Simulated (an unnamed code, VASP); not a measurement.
# HfO2: VASP beside the unnamed code

Wanted: the spread between two codes on one cell, functional and k mesh. Of the first pair: The structure shown is the start of the unnamed-code relaxation below; VASP solves that cell, so the two are compared at the walk's first step.

Program: the unnamed code. Level of theory: plane waves, with VASP 6.6.1 beside it; PBE. Results are calculated unless marked as measured.

## 1. Set-up

The cell holds 3 atoms: 1 Hf and 2 O. Cell: a = 3.382 Å, b = 3.285 Å, c = 28.308 Å, α = 90.0°, β = 90.0°, γ = 121.0°. Vacuum lies along c.

## 2. The unnamed code: relaxation, PBE

The unnamed code runs on its PAW soft_1 files.

The two programs are compared at the cell with which this relaxation starts, whose forces are those of its first step.

input.yaml reads:

```yaml
crystal:
  lattice:
    - [3.3824786096, 0.0, 0.0]
    - [-1.6912393048, 2.816646542, 0.0]
    - [0.0, 0.0, 28.308]
  atoms:
    - { symbol: Hf, position: [0.0, 0.0, 0.3532570298] }
    - { symbol: O, position: [0.3344442167, 0.6688884334, 0.3867396751] }
    - { symbol: O, position: [0.6655557833, 0.3311115666, 0.3197743845] }
  periodic: [true, true, false]
kpoints:
  mp_grid: { grid: [9, 9, 1] }
hamiltonian:
  xc: pbe
  pseudopotentials: { kind: paw, paw: { folder: soft_1 } }
scf:
  occupations: { method: fixed }
output:
  forces: true
  stress: true
  eigenvalues: true
relax:
  adjacent_minimum: "off"
  f_tol: 0.001
  max_steps: 60
```

The run is started by

```
dft run input.yaml --threads 4 --pin off --max-ram 16384MiB --backend cpu --events-out ev --progress --plain --runs-dir out
```

Numbers of over 12 decimals in the logs are rounded to 6 here.

Output:

```text
Warning: output.stress: scf.convergence.dr2_threshold = 1e-9 eV (the default of a walk held to its f_tol) is looser than the 3e-10 eV advised for a printed stress (1e-10 eV for each atom of the cell: 3). What an SCF threshold leaves in a stress goes as its square root, and in the free energy as the threshold itself, and one threshold admits the most on a small cell: [figures from the program's tests cut] Every solve  [...]
Engine: dft, aarch64-unknown-linux-gnu
Pseudopotentials: kind: paw
Pseudopotential: Hf, paw, valence charge 26, recommended cutoff 420 eV (normal), soft_1/Hf.paw
Pseudopotential: O, paw, valence charge 6, recommended cutoff 420 eV (normal), soft_1/O.paw
Functional definition: PBE
  parameter kappa = 0.804
  parameter beta = 0.066725
  exchange = pbe_x(kappa = kappa, mu = beta*pi^2/3)
  correlation = pbe_c(beta = beta)
Crystal: 3 atoms, lattice volume = 269.697 Å³
Basis set: ecut = 420 eV, 5367 PW (Γ), exchange–correlation on 48×48×384 points (8 copies of the dense FFT grid, shifted against one another)
Bands: 23, of which v1, the nominal top of the filled ones, is band 19 counted from 1 (18 counted from 0)
Symmetry: 4 space group operations
Space group: C2/m (ITA 12), of the structure as read, at distance tolerance 6.5e-5 Å
k-points: 25 of 81
Non-local potential: Hf, projectors of the file, l = 0: 3, l = 1: 2, l = 2: 2, l = 3: 3
Non-local potential: O, projectors of the file, l = 0: 2, l = 1: 2, l = 2: 1
PAW form: soft (Blöchl's): semilocal exchange-correlation on the pseudo side does not see the compensation charge
PAW one-centre angular grid: Hf, 590 points (default); XC on 64 Gauss nodes
PAW one-centre angular grid: O, 110 points (default); XC on 64 Gauss nodes
Initial density: superposition of atomic densities (neutral atoms: chi_scale 0, normalization atom)
Initial wavefunctions: pseudopotential atomic-orbital guess
Functional: x = pbe(κ = 0.804, μ = 0.219515), c = pbe(β = 0.066725)
SCF iter   1: F=—  HF=-16866.036499 eV  |F-HF|=—  |Δ(HF+E_count)|=         —  Δρ=7.25e-2  dr2=1.55e1  ethr=3.10e-3  ⟨swp⟩=6.3  Hψ=2946  notcnv=0  defer=47
preconditioner: auto → none  [insulator: Δε(μ)=7.730 eV  Ē_g=17.856 eV  n_scr=16 (ndim 8)  ℏωp=13.6 eV  f_vac=0.810  ε∞_Penn≈1.6]
SCF iter   2: F=—  HF=-16863.783491 eV  |F-HF|=—  |Δ(HF+E_count)|=    2.25e0  Δρ=6.69e-2  dr2=8.95e0  ethr=3.10e-3  ⟨swp⟩=5.0  Hψ=2054  notcnv=0  defer=38
SCF iter   3: F=—  HF=-16861.818261 eV  |F-HF|=—  |Δ(HF+E_count)|=    1.97e0  Δρ=1.12e-2  dr2=3.11e-1  ethr=3.10e-3  ⟨swp⟩=4.7  Hψ=1839  notcnv=0  defer=48
SCF iter   4: F=—  HF=-16861.790559 eV  |F-HF|=—  |Δ(HF+E_count)|=   2.77e-2  Δρ=4.51e-3  dr2=6.11e-2  ethr=8.19e-4  ⟨swp⟩=3.8  Hψ=1403  notcnv=0  defer=50
SCF iter   5: F=—  HF=-16861.774633 eV  |F-HF|=—  |Δ(HF+E_count)|=   1.59e-2  Δρ=1.63e-3  dr2=1.02e-2  ethr=1.61e-4  ⟨swp⟩=3.2  Hψ=1339  notcnv=0  defer=50
SCF iter   6: F=—  HF=-16861.771905 eV  |F-HF|=—  |Δ(HF+E_count)|=   2.73e-3  Δρ=1.99e-4  dr2=6.75e-5  ethr=2.68e-5  ⟨swp⟩=3.2  Hψ=1179  notcnv=0  defer=50
SCF iter   7: F=—  HF=-16861.771895 eV  |F-HF|=—  |Δ(HF+E_count)|=   9.30e-6  Δρ=1.12e-4  dr2=2.88e-5  ethr=1.78e-7  ⟨swp⟩=4.2  Hψ=1669  notcnv=0  defer=50
SCF iter   8: F=—  HF=-16861.771933 eV  |F-HF|=—  |Δ(HF+E_count)|=   3.72e-5  Δρ=8.58e-5  dr2=2.98e-5  ethr=7.59e-8  ⟨swp⟩=2.9  Hψ=1150  notcnv=0  defer=50
SCF iter   9: F=—  HF=-16861.771924 eV  |F-HF|=—  |Δ(HF+E_count)|=   8.35e-6  Δρ=3.25e-5  dr2=4.23e-6  ethr=7.59e-8  ⟨swp⟩=2.9  Hψ=922  notcnv=0  defer=50
iter 10 did not close the SCF: its close was put off until two iterations running show no level that it waits for move by more than its bar (scf_convergence_deferred on its scf_iter line)
SCF iter  10: F=-16861.771923 eV  HF=-16861.771923 eV  |F-HF|=7.34e-8  |Δ(HF+E_count)|=   1.24e-6  Δρ=4.89e-6  dr2=9.68e-8  ethr=2.63e-10  ⟨swp⟩=17.4  Hψ=5621  notcnv=0
SCF iter  11: F=-16861.771923 eV  HF=-16861.771923 eV  |F-HF|=2.29e-9  |Δ(HF+E_count)|=   3.09e-8  Δρ=9.06e-7  dr2=2.74e-9  ethr=2.55e-10  ⟨swp⟩=4.3  Hψ=2824  notcnv=0
SCF 1 converged in 11 iterations: F = -16861.771923 eV  dr2 = 2.74e-9
  greatest PAW one-centre occupation: 0.999 electrons in one spin orbital (limit 2), on the Hf atom at site 0 (counted from 0), in its partial waves of l = 0
relax step   1: F+E_penalty+E_count = -16861.77192296 eV  Δ(F+E_penalty+E_count) = +0.000e0 eV  max|allowed force component| = 1.121e-1 eV/Å  Δτ_max = 0.0000 Å  (11 SCF iters, dr2 threshold 1.00e-7 eV, accepted)
[...]
relax step   2: F+E_penalty+E_count = -16861.77255491 eV  Δ(F+E_penalty+E_count) = -6.320e-4 eV  max|allowed force component| = 5.562e-2 eV/Å  Δτ_max = 0.0108 Å  (5 SCF iters, dr2 threshold 7.85e-7 eV, accepted)
[...]
relax step   3: F+E_penalty+E_count = -16861.77274897 eV  Δ(F+E_penalty+E_count) = -1.941e-4 eV  max|allowed force component| = 2.132e-3 eV/Å  Δτ_max = 0.0035 Å  (4 SCF iters, dr2 threshold 1.93e-7 eV, accepted)
[...]
relax step   4: F+E_penalty+E_count = -16861.77274903 eV  Δ(F+E_penalty+E_count) = -5.679e-8 eV  max|allowed force component| = 2.155e-3 eV/Å  Δτ_max = 0.0000 Å  (4 SCF iters, accepted)
[...]
relax step   5: F+E_penalty+E_count = -16861.77274922 eV  Δ(F+E_penalty+E_count) = -1.942e-7 eV  max|allowed force component| = 1.336e-3 eV/Å  Δτ_max = 0.0002 Å  (5 SCF iters, accepted)
[...]
relax step   6: F+E_penalty+E_count = -16861.77274934 eV  Δ(F+E_penalty+E_count) = -1.188e-7 eV  max|allowed force component| = 7.437e-6 eV/Å  Δτ_max = 0.0001 Å  (4 SCF iters, accepted)
SCF converged after 4 iterations
Free energy (F): -16861.772749 eV
Harris-Foulkes:  -16861.772749 eV  (|F-HF|=7.28e-11)
Internal energy: -16861.772749 eV  (E = F + TS)
E sigma→0 (E₀):  -16861.772749 eV
Fermi energy:    -7.634571 eV
--- Per-component energies (eV) ---
  E_band       = -814.428421
  E_kinetic    = 737.956342
  E_local      = -93169.784572  (includes V_loc(G=0)·N_el)
  E_nonlocal   = 168.288799
  E_hartree    = 46016.529973
  E_xc         = -408.125206
  E_vxc        = -435.342447  (∫ρ·V_xc dr)
  E_paw        = -8024.560431  (= ΣΔE_a)
  E_vpaw       = -148.608521  (= ΣTr[D̂ρ^β])
  E_aug_tail   = 0.001588  (compensation charges beyond the density's cutoff)
  E_ewald      = 37817.920759
  E_smearing   = -0.000000  (= −TS)
  E_closure    = 0.000000  (closes the sum)
  Σ components = -16861.772749   (vs F -16861.772749, Δ=0.00e0)
--- Forces (eV/Å), atoms counted from 1 ---
  atom   1  Hf     0.00000000     0.00000000     0.00000000
  atom   2  O     -0.00000000     0.00000744     0.00000109
  atom   3  O      0.00000000    -0.00000744    -0.00000109
  max |Σ_I F_I| component: 1.89e-28 eV/Å
--- 2D stress c σ (N/m, compression-positive) ---
       -5.854869       0.000000       0.000000
        0.000000      -1.333880       0.000000
        0.000000       0.000000       0.000000
  P = ½ c Tr σ = -3.5944 N/m
--- Band table (eV; the first three rows and the last of 25) ---
  k-point 0: bands = [... 15 lower, -10.6682, -8.2264, -7.9577, -7.7950, -2.8236, -2.7190, -2.3924, -0.5875]
  k-point 1: bands = [... 15 lower, -10.5443, -8.2871, -8.1423, -8.0465, -2.7278, -2.5382, -2.0656, -0.4645]
  k-point 2: bands = [... 15 lower, -10.3511, -9.0460, -8.5179, -7.7415, -2.7727, -1.8953, -1.6549, -0.1414]
  k-point 24: bands = [... 15 lower, -10.1376, -8.9665, -8.8546, -7.7398, -2.4398, -1.8054, -1.6516, 0.7335]
--- Relaxed structure (6 steps of the walk, 6 accepted, 0 SCFs on fresh bases) ---
  F+E_penalty+E_count = -16861.77274934 eV   max|allowed force component| = 7.437e-6 eV/Å
  cell:  # Å, volume = 269.6973 Å³
    - [3.3824786096, 0.0, 0.0]
    - [-1.6912393048, 2.816646542, 0.0]
    - [0.0, 0.0, 28.308]
  atoms:
    - { symbol: Hf, position: [0, 0, 0.353257] }
    - { symbol: O, position: [0.334698, 0.669396, 0.386488] }
    - { symbol: O, position: [0.665302, 0.330604, 0.320027] }
```

The job ended after 17 s (4 threads of Arm Neoverse V1, shared host; peak memory 0.61 GiB).

In the SCF lines HF is the Harris–Foulkes energy and dr2 the Hartree energy of the density residual, in eV; the loop may stop once dr2 is under the threshold and the program's other checks hold. Hψ counts applications of the Hamiltonian.

## 3. VASP: single point, PBE, start cell, pair 1

The same cell, functional and mesh now go to VASP, with its own data sets.

Lines of VASP's logs that name or quote its potential files are left out.

INCAR reads:

```
SYSTEM = HfO2
PREC = Accurate
ENCUT = 520
EDIFF = 1E-06
NELM = 120
ISMEAR = 0
SIGMA = 0.01
LREAL = .FALSE.
ALGO = Normal
GGA = PE
NBANDS = 17
LASPH = .TRUE.
LORBIT = 11
LWAVE = .FALSE.
LCHARG = .FALSE.
ISIF = 2
LDIPOL = .TRUE.
IDIPOL = 3
DIPOL = 0.5 0.5 0.353
LVHAR = .TRUE.
GGA_COMPAT = .FALSE.
EFERMI = MIDGAP
NELMDL = -8
```

POSCAR reads:

```
HfO2
1.0
    3.3824786096      0.0000000000      0.0000000000
   -1.6912393048      2.8166465420      0.0000000000
    0.0000000000      0.0000000000     28.3080000000
Hf O
1 2
Direct
    0.0000000000      0.0000000000      0.3532570298
    0.3344442128      0.6688884256      0.3867396849
    0.6655557872      0.3311115744      0.3197743747
```

KPOINTS reads:

```
Automatic mesh
0
Gamma
9 9 1
0 0 0
```

PAW data sets: Hf_pv and O (PBE family, release 64).

The run is started by

```
mpirun -np 1 vasp_std
```

Output:

```text
[banner, memory and clock lines left out]
running    1 mpi-ranks, on    1 nodes
 distrk:  each k-point on    1 cores,    1 groups
 distr:  one band on    1 cores,    1 groups

 POSCAR found type information on POSCAR HfO
 POSCAR found :  2 types and       3 ions
 LDA part: xc-table for (Slater+PW92), standard interpolation
 POSCAR, INCAR and KPOINTS ok, starting setup
 FFT: planning ... GRIDC
 FFT: planning ... GRID_SOFT
 FFT: planning ... GRID
 WAVECAR not read
 entering main loop
       N       E                     dE             d eps       ncg     rms          rms(c)
DAV:   1     0.143621709493E+03    0.14362E+03   -0.10049E+04  1074   0.943E+02
DAV:   2    -0.123488422945E+02   -0.15597E+03   -0.14993E+03  1148   0.208E+02
DAV:   3    -0.351563917472E+02   -0.22808E+02   -0.22744E+02  1019   0.838E+01
DAV:   4    -0.355513185556E+02   -0.39493E+00   -0.39401E+00  1254   0.124E+01
DAV:   5    -0.355565363494E+02   -0.52178E-02   -0.52134E-02  1148   0.129E+00
DAV:   6    -0.355566742459E+02   -0.13790E-03   -0.13786E-03  1258   0.206E-01
DAV:   7    -0.355566790236E+02   -0.47777E-05   -0.47774E-05  1163   0.358E-02
DAV:   8    -0.355566792035E+02   -0.17991E-06   -0.17989E-06  1227   0.719E-03    0.505E+01
DAV:   9    -0.299838903284E+02    0.55728E+01   -0.31865E+01   964   0.349E+01    0.443E+01
DAV:  10    -0.297969717639E+02    0.18692E+00   -0.18517E+00  1023   0.104E+01    0.243E+01
DAV:  11    -0.297548932161E+02    0.42079E-01   -0.30566E-01  1267   0.399E+00    0.437E+00
DAV:  12    -0.297443978948E+02    0.10495E-01   -0.33497E-02  1167   0.154E+00    0.228E+00
DAV:  13    -0.297434023824E+02    0.99551E-03   -0.37392E-03  1331   0.415E-01    0.241E-01
DAV:  14    -0.297434057182E+02   -0.33357E-05   -0.25367E-04  1082   0.112E-01    0.182E-01
[...]
DAV:  19    -0.297438902014E+02   -0.20486E-03   -0.10660E-05  1219   0.115E-02    0.610E-03
DAV:  20    -0.297440079566E+02   -0.11776E-03   -0.84332E-06  1145   0.896E-03    0.511E-03
DAV:  21    -0.297440596085E+02   -0.51652E-04   -0.26902E-06  1082   0.496E-03    0.176E-03
DAV:  22    -0.297440755139E+02   -0.15905E-04   -0.43120E-07  1035   0.238E-03    0.128E-03
DAV:  23    -0.297440888375E+02   -0.13324E-04   -0.60097E-07   940   0.210E-03    0.982E-04
DAV:  24    -0.297440906340E+02   -0.17965E-05   -0.29009E-08  1075   0.770E-04    0.568E-04
DAV:  25    -0.297440920512E+02   -0.14172E-05   -0.97894E-09   856   0.482E-04    0.386E-04
DAV:  26    -0.297440924770E+02   -0.42576E-06   -0.20692E-09   856   0.217E-04
   1 F= -.29744092E+02 E0= -.29744092E+02  d E =0.000000E+00
```

[end of part 1 of 2]

[Lines on the potential files, build, host, timing and source positions are cut from VASP's logs without a mark.]

[Logs are printed without paths, hosts, clocks, repeated set-up lines and the standing remarks that a program may print on its own settings, such as how far it seeks lower states.]

[Hosts, paths, dates, database ids (printed as entryN), source tags and the programs' standing remarks are cut or masked in the printed files.]

[VASP runs that did not converge can be left out without a line of their own.]
